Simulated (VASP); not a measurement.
# In2BiP (P1) in VASP: single point with r2SCAN

Aim: the single point of In2BiP with r2SCAN.

Program: VASP 6.6.1. These are calculated values, not measurements. Logs are shortened: lines on timing, memory, paths and dates and some standing lists are left out, and cuts for length are marked.

### 1 The cell of the first run

The typed cell holds 16 atoms: a = 8.918 Å, b = 8.918 Å, c = 6.367 Å, α = 90.00°, β = 90.00°, γ = 90.00°.

### 2 Single point, r2SCAN

The input, POSCAR:

```
In2BiP
1.0
    8.9178982758      0.0000000000      0.0000000000
    0.0000000000      8.9178982758      0.0000000000
    0.0000000000      0.0000000000      6.3674688212
P In Bi
4 8 4
Direct
    0.0018348494     -0.0024196284     -0.0023202312
   -0.0026800037      0.4982101009     -0.0048227955
    0.5012136113      0.0096838961     -0.0100201511
    0.4915086340      0.5042054597     -0.0092231311
   -0.0041378584      0.2538783164      0.7693963076
    0.2479435100     -0.0032198169      0.2116982490
   -0.0012103749      0.7504437473      0.7939881831
    0.2450400232      0.4964393922      0.2158914380
    0.5117449043      0.2482999841      0.7798452006
    0.7465418189     -0.0015227803      0.2252893638
    0.4998751793      0.7511533315      0.7863309803
    0.7463903259      0.5019122064      0.2206069695
    0.2531325129      0.2457156308      0.5008897710
    0.2549127529      0.7462399541      0.4855532217
    0.7538746005      0.2535215059      0.5074820295
    0.7500751627      0.7477517453      0.4911662841
```

The input, INCAR.step1:

```
SYSTEM = In2BiP
PREC = Accurate
ENCUT = 520
ISMEAR = -1
SIGMA = 0.026
LREAL = Auto
LASPH = .TRUE.
NELM = 60
NBANDS = 106
GGA = PE
ALGO = Normal
EDIFF = 1E-4
LWAVE = .TRUE.
LCHARG = .FALSE.
```

The input, INCAR.step2:

```
SYSTEM = In2BiP
PREC = Accurate
ENCUT = 520
EDIFF = 1E-7
ISMEAR = -1
SIGMA = 0.026
LREAL = Auto
LASPH = .TRUE.
NELM = 60
ALGO = Normal
ISIF = 2
LWAVE = .FALSE.
LCHARG = .FALSE.
METAGGA = R2SCAN
LMIXTAU = .TRUE.
NBANDS = 106
ISTART = 1
```

The input, KPOINTS:

```
regular mesh
0
G
  2 2 2
  0 0 0
```

Potentials or basis: VASP PAW PBE potentials, release 64 (P, In_d, Bi_d).

Launch:

```console
$ cat potpaw_PBE.64/P/POTCAR potpaw_PBE.64/In_d/POTCAR potpaw_PBE.64/Bi_d/POTCAR > POTCAR
$ cp INCAR.step1 INCAR
$ mpirun -np 1 vasp_std > vasp.out
$ cp INCAR.step2 INCAR
$ mpirun -np 1 vasp_std > vasp.out
```

OUTCAR:

```text
SYSTEM = In2BiP
   PREC = Accurate
   ENCUT = 520
   EDIFF = 1E-7
   ISMEAR = -1
   LREAL = Auto
   LASPH = .TRUE.
   NELM = 60
   ISIF = 2
   METAGGA = R2SCAN
   ISTART = 1

 ion  position               nearest neighbor table
   1  0.002  0.998  0.998-   7 2.56   6 2.58  10 2.70   5 2.71
   2  0.997  0.498  0.995-   7 2.59   5 2.61   8 2.62  12 2.66
   3  0.501  0.010  0.990-   9 2.52  11 2.65  10 2.65   6 2.67
   4  0.492  0.504  0.991-  11 2.56   8 2.62   9 2.65  12 2.70
   5  0.996  0.254  0.769-   2 2.61   1 2.71  15 2.73  13 2.86
   6  0.248  0.997  0.212-   1 2.58   3 2.67  14 2.83  13 2.88
[... 8 lines left out ...]
  15  0.754  0.254  0.507-   5 2.73   9 2.77  12 2.87  10 2.90
  16  0.750  0.748  0.491-  12 2.79  10 2.80  11 2.92   7 2.94

  LATTYP: Found a simple tetragonal cell.
 ALAT       =     8.9178982758
 C/A-ratio  =     0.7140100306

  Lattice vectors:

 A1 = (   8.9178982758,   0.0000000000,   0.0000000000)
 A2 = (   0.0000000000,   8.9178982758,   0.0000000000)
 A3 = (   0.0000000000,   0.0000000000,   6.3674688212)

Analysis of symmetry for initial positions (statically):
=====================================================================
 Subroutine PRICEL returns:
 Original cell was already a primitive cell.

 Routine SETGRP: Setting up the symmetry group for a
 simple tetragonal supercell.

 Subroutine GETGRP returns: Found  1 space group operations
 (whereof  1 operations were pure point group operations)
 out of a pool of 16 trial point group operations.

The static configuration has the point symmetry C_1 .

Analysis of symmetry for dynamics (positions and initial velocities):
=====================================================================
 Subroutine PRICEL returns:
 Original cell was already a primitive cell.

 Routine SETGRP: Setting up the symmetry group for a
 simple tetragonal supercell.

 Subroutine GETGRP returns: Found  1 space group operations
 (whereof  1 operations were pure point group operations)
 out of a pool of 16 trial point group operations.

The dynamic configuration has the point symmetry C_1 .

 Subroutine INISYM returns: Found  1 space group operations
 (whereof  1 operations are pure point group operations),
 and found     1 'primitive' translations

----------------------------------------------------------------------------------------

                                     Primitive cell

  volume of cell :     506.3979

  direct lattice vectors                    reciprocal lattice vectors
     8.917898276  0.000000000  0.000000000     0.112134044  0.000000000  0.000000000
     0.000000000  8.917898276  0.000000000     0.000000000  0.112134044  0.000000000
     0.000000000  0.000000000  6.367468821     0.000000000  0.000000000  0.157048276

  length of vectors
     8.917898276  8.917898276  6.367468821     0.112134044  0.112134044  0.157048276

  position of ions in fractional coordinates (direct lattice)
     0.001834849  0.997580372  0.997679769
     0.997319996  0.498210101  0.995177205
     0.501213611  0.009683896  0.989979849
     0.491508634  0.504205460  0.990776869
     0.995862142  0.253878316  0.769396308
     0.247943510  0.996780183  0.211698249
[... 8 lines left out ...]
     0.753874600  0.253521506  0.507482029
     0.750075163  0.747751745  0.491166284

  ion indices of the primitive-cell ions
   primitive index   ion index
                 1           1
                 2           2
                 3           3
                 4           4
                 5           5
                 6           6
[... 8 lines left out ...]
                15          15
                16          16

----------------------------------------------------------------------------------------

 KPOINTS: regular mesh

Automatic generation of k-mesh.
 Grid dimensions read from file:
 generate k-points for:    2    2    2

 Generating k-lattice:

  Cartesian coordinates                     Fractional coordinates (reciprocal lattice)
     0.056067022  0.000000000  0.000000000     0.500000000  0.000000000  0.000000000
     0.000000000  0.056067022  0.000000000     0.000000000  0.500000000  0.000000000
     0.000000000  0.000000000  0.078524138     0.000000000  0.000000000  0.500000000

  Length of vectors
     0.056067022  0.056067022  0.078524138

  Shift w.r.t. Gamma in fractional coordinates (k-lattice)
     0.000000000  0.000000000  0.000000000

 Subroutine IBZKPT returns following result:
 ===========================================

 Found      8 irreducible k-points:

 Following reciprocal coordinates:
            Coordinates               Weight
  0.000000  0.000000  0.000000      1.000000
  0.500000  0.000000  0.000000      1.000000
  0.000000  0.500000  0.000000      1.000000
  0.500000  0.500000  0.000000      1.000000
  0.000000  0.000000  0.500000      1.000000
  0.500000  0.000000  0.500000      1.000000
  0.000000  0.500000  0.500000      1.000000
  0.500000  0.500000  0.500000      1.000000
   k-points           NKPTS =      8   k-points in BZ     NKDIM =      8   number of bands    NBANDS=    106
   number of dos      NEDOS =    301   number of ions     NIONS =     16
   total plane-waves  NPLWV = 235200
   dimension x,y,z NGX =    70 NGY =   70 NGZ =   48
   dimension x,y,z NGXF=   140 NGYF=  140 NGZF=   96
   ions per type =               4   8   4
   NGX,Y,Z   is equivalent  to a cutoff of  13.05, 13.05, 12.53 a.u.
   NGXF,Y,Z  is equivalent  to a cutoff of  26.10, 26.10, 25.06 a.u.
 SYSTEM =  In2BiP
   PREC   = accura    normal or accurate (medium, high low for compatibility)
   ISTART =      1    job   : 0-new  1-cont  2-samecut
   ICHARG =      0    charge: 1-file 2-atom 10-const
   ISPIN  =      1    spin polarized calculation?
   LNONCOLLINEAR =      F non collinear calculations
   LSORBIT =      F    spin-orbit coupling
   LASPH  =      T    aspherical Exc in radial PAW
   ENCUT  =  520.0 eV  38.22 Ry    6.18 a.u.  16.58 16.58 11.84*2*pi/ulx,y,z
   NELM   =     60;   NELMIN=  2; NELMDL=  0     # of ELM steps
   EDIFF  = 0.1E-06   stopping-criterion for ELM
   LREAL  =      T    real-space projection
   EDIFFG = 0.1E-05   stopping-criterion for IOM
   NSW    =      0    number of steps for IOM
   IBRION =     -1    ionic relax: 0-MD 1-quasi-New 2-CG
   NFREE  =      0    steps in history (QN), initial steepest desc. (CG)
   ISIF   =      2    stress and relaxation
   ISYM   =      2    0-nonsym 1-usesym 2-fastsym
   POTIM  = 0.5000    time-step for ionic-motion
   TEBEG  =    0.0;   TEEND  =   0.0 temperature during run
   PSTRESS=    0.0 pullay stress
   NELECT =     184.0000    total number of electrons
   NUPDOWN=      -1.0000    fix difference up-down
   EMIN   =  10.00;   EMAX   =-10.00  energy-range for DOS
   EFERMI =   0.00;   METHOD = LEGACY
   ISMEAR =    -1;   SIGMA  =   0.03  broadening in eV -4-tet -1-fermi 0-gaus
   EFERMI_NEDOS =   21; number of points for ismear=-14 and -15
   IALGO  =     38    algorithm
   IMIX   =      4    mixing-type and parameters
     AMIX     =   0.40;   BMIX     =  1.00
     AMIX_MAG =   1.60;   BMIX_MAG =  1.00
  volume/ion in A,a.u.               =      31.65       213.58
  Fermi-wavevector in a.u.,A,eV,Ry     =   1.168199  2.207576 18.567719  1.364689
  Thomas-Fermi vector in A             =   2.304689
   LORBIT       =      0    0 simple, 1 ext, 2 COOP (PROOUT), +10 PAW based schemes
   METAGGA = R2SCAN    functional components
   LHFCALC =     F    Hartree Fock is set to
   AEXX    =    0.0000 exact exchange contribution
   IVDW    =     0    specifies the selected vdW correction
   LEPSILON=     F    determine dielectric tensor
   LRPA    =     F    only Hartree local field effects (RPA)
 non-spin polarized calculation
  energy-cutoff  :      520.00
  volume of cell :      506.40
 maximum number of plane-waves:     13696
 NGX is ok and might be reduce to    70
   NGX = 33   NGY = 33   NGZ = 23

 number of electron     184.0000005 magnetization

 Free energy of the ion-electron system (eV)
  ---------------------------------------------------
  ext. energy  EPLUGINS =         0.00000000
  ---------------------------------------------------
  free energy    TOTEN  =      -452.14198920 eV

  energy without entropy =     -452.13463697  energy(sigma->0) =     -452.13831309

 E-fermi :   4.9797     XC(G=0):  -9.4770

 val. band max:        4.9394691383   @ k =   0.0000   0.5000   0.0000
 cond. band min:       5.0142667613   @ k =   0.0000   0.0000   0.0000
 fundamental gap:      0.0747976230
 Fermi energy:         4.9797009388

 k-point     1 :       0.0000    0.0000    0.0000
  band No.  band energies     occupation
      1     -18.1074      2.00000
      2     -18.0559      2.00000
      3     -18.0496      2.00000
      4     -18.0371      2.00000
      5     -18.0252      2.00000
      6     -18.0117      2.00000
[... 96 lines left out ...]
    103       7.6936      0.00000
    104       8.3663      0.00000

 k-point     2 :       0.5000    0.0000    0.0000
  band No.  band energies     occupation
      1     -18.1074      2.00000
      2     -18.0558      2.00000
      3     -18.0494      2.00000
      4     -18.0371      2.00000
      5     -18.0252      2.00000
      6     -18.0117      2.00000
[... 96 lines left out ...]
    103       8.0400      0.00000
    104       8.1215      0.00000

 k-point     3 :       0.0000    0.5000    0.0000
  band No.  band energies     occupation
      1     -18.1074      2.00000
      2     -18.0558      2.00000
      3     -18.0495      2.00000
      4     -18.0372      2.00000
      5     -18.0236      2.00000
      6     -18.0117      2.00000
[... 96 lines left out ...]
    103       8.0464      0.00000
    104       8.1470      0.00000

 k-point     4 :       0.5000    0.5000    0.0000
  band No.  band energies     occupation
      1     -18.1074      2.00000
      2     -18.0558      2.00000
      3     -18.0494      2.00000
      4     -18.0372      2.00000
      5     -18.0236      2.00000
      6     -18.0117      2.00000
[... 96 lines left out ...]
    103       8.4631      0.00000
    104       8.5855      0.00000

 k-point     5 :       0.0000    0.0000    0.5000
  band No.  band energies     occupation
      1     -18.1074      2.00000
      2     -18.0559      2.00000
      3     -18.0495      2.00000
      4     -18.0371      2.00000
      5     -18.0251      2.00000
      6     -18.0117      2.00000
[... 96 lines left out ...]
    103       8.7110      0.00000
    104       8.8518      0.00000

 k-point     6 :       0.5000    0.0000    0.5000
  band No.  band energies     occupation
      1     -18.1074      2.00000
      2     -18.0558      2.00000
      3     -18.0494      2.00000
      4     -18.0371      2.00000
      5     -18.0251      2.00000
      6     -18.0117      2.00000
[... 96 lines left out ...]
    103       8.3991      0.00000
    104       8.4741      0.00000

 k-point     7 :       0.0000    0.5000    0.5000
  band No.  band energies     occupation
      1     -18.1074      2.00000
      2     -18.0558      2.00000
      3     -18.0495      2.00000
      4     -18.0372      2.00000
      5     -18.0235      2.00000
      6     -18.0118      2.00000
[... 96 lines left out ...]
    103       8.4908      0.00000
    104       8.5659      0.00000

 k-point     8 :       0.5000    0.5000    0.5000
  band No.  band energies     occupation
      1     -18.1074      2.00000
      2     -18.0558      2.00000
      3     -18.0494      2.00000
      4     -18.0372      2.00000
      5     -18.0235      2.00000
      6     -18.0118      2.00000
[... 96 lines left out ...]
    103       8.9453      0.00000
    104       9.0522      0.00000
 [bands above 104 left out]

------------------------ aborting loop because EDIFF is reached ----------------------------------------

  FORCE on cell =-STRESS in cart. coord.  units (eV):
  Direction    XX          YY          ZZ          XY          YZ          ZX
  --------------------------------------------------------------------------------------
  -------------------------------------------------------------------------------------
  Total       -0.4388688      3.6991818      0.3928272      0.2207620     -0.2913104      0.8320656
  in kB       -1.3885240     11.7037328      1.2428544      0.6984626     -0.9216684      2.6325481
  external PRESSURE =       3.8526877 kB  Pullay stress =       0.0000000 kB

 VOLUME and BASIS-vectors are now :
 -----------------------------------------------------------------------------
  energy-cutoff  :      520.00
  volume of cell :      506.40
      direct lattice vectors                 reciprocal lattice vectors
     8.917898276  0.000000000  0.000000000     0.112134044  0.000000000  0.000000000
     0.000000000  8.917898276  0.000000000     0.000000000  0.112134044  0.000000000
     0.000000000  0.000000000  6.367468821     0.000000000  0.000000000  0.157048276

 POSITION                                       TOTAL-FORCE (eV/Angst)
 -----------------------------------------------------------------------------------
      0.01636      8.89632      6.35269        -0.426983      0.453043      0.015023
      8.89400      4.44299      6.33676        -0.159318     -0.022820      0.190600
      4.46977      0.08636      6.30367        -0.002761     -0.673677      0.524925
      4.38322      4.49645      6.30874         0.404922     -0.365253      0.352881
      8.88100      2.26406      4.89911         0.821143     -0.280132      0.644195
      2.21114      8.88918      1.34798         0.197868      0.249357      0.049987
[... 8 lines left out ...]
      6.72298      2.26088      3.23138        -0.315173     -0.142472     -1.042837
      6.68909      6.66837      3.12749         0.071064      0.150302      0.709764
 -----------------------------------------------------------------------------------
    total drift:                               -0.006964     -0.002157     -0.004115

  FREE ENERGIE OF THE ION-ELECTRON SYSTEM (eV)
  ---------------------------------------------------
  free  energy   TOTEN  =      -452.1419892046 eV

  energy  without entropy=     -452.1346369724  energy(sigma->0) =     -452.13831309
```

Wall time 32 min (1 thread of AMD EPYC 9R45 (Zen 5), shared host); peak memory 0.7 GiB.

Results:

| Property | Result |
| --- | --- |
| Free energy | -452.1420 eV |
| Pressure | 0.4 GPa |
| Largest force | 1.099 eV/Å |
| Band gap on the k mesh | 0.07 eV |

Forces in eV/Å, atoms in the order of the input:
```
P   -0.427  0.453  0.015
P   -0.159 -0.023  0.191
P   -0.003 -0.674  0.525
P    0.405 -0.365  0.353
In   0.821 -0.280  0.644
In   0.198  0.249  0.050
In   0.221 -0.082 -0.687
In   0.055 -0.294 -0.044
In  -0.717  0.560 -0.041
In   0.144  0.314 -0.343
In   0.027  0.268 -0.362
In  -0.148 -0.281 -0.501
Bi   0.149  0.004 -0.115
Bi  -0.321  0.143  0.648
Bi  -0.315 -0.142 -1.043
Bi   0.071  0.150  0.710
```

Levels at points of the mesh, in eV from the valence-band top:
```csv
k point,band 90,band 91,band 92,band 93,band 94,band 95
"(0.00, 0.00, 0.00)",-0.47,-0.35,-0.05,0.07,0.69,1.38
"(0.50, 0.00, 0.00)",-1.31,-0.31,-0.14,0.93,1.00,1.77
"(0.00, 0.50, 0.00)",-1.33,-0.25,0.00,1.01,1.06,1.77
"(0.50, 0.50, 0.00)",-1.51,-1.40,-1.36,1.71,1.79,1.92
"(0.00, 0.00, 0.50)",-0.86,-0.38,-0.29,0.28,0.36,0.62
"(0.50, 0.00, 0.50)",-1.38,-0.76,-0.56,1.12,1.21,1.81
"(0.00, 0.50, 0.50)",-1.44,-0.73,-0.48,1.26,1.28,1.88
"(0.50, 0.50, 0.50)",-1.14,-1.01,-0.97,1.85,1.93,1.96
```

Caveat: the k points lie up to 0.49 Å⁻¹ apart; the atoms stand as in a frame of molecular dynamics; the PAW data sets were made with another functional, which shifts forces and pressure a little; spin-orbit coupling is left out, which moves the levels of the heavy elements.
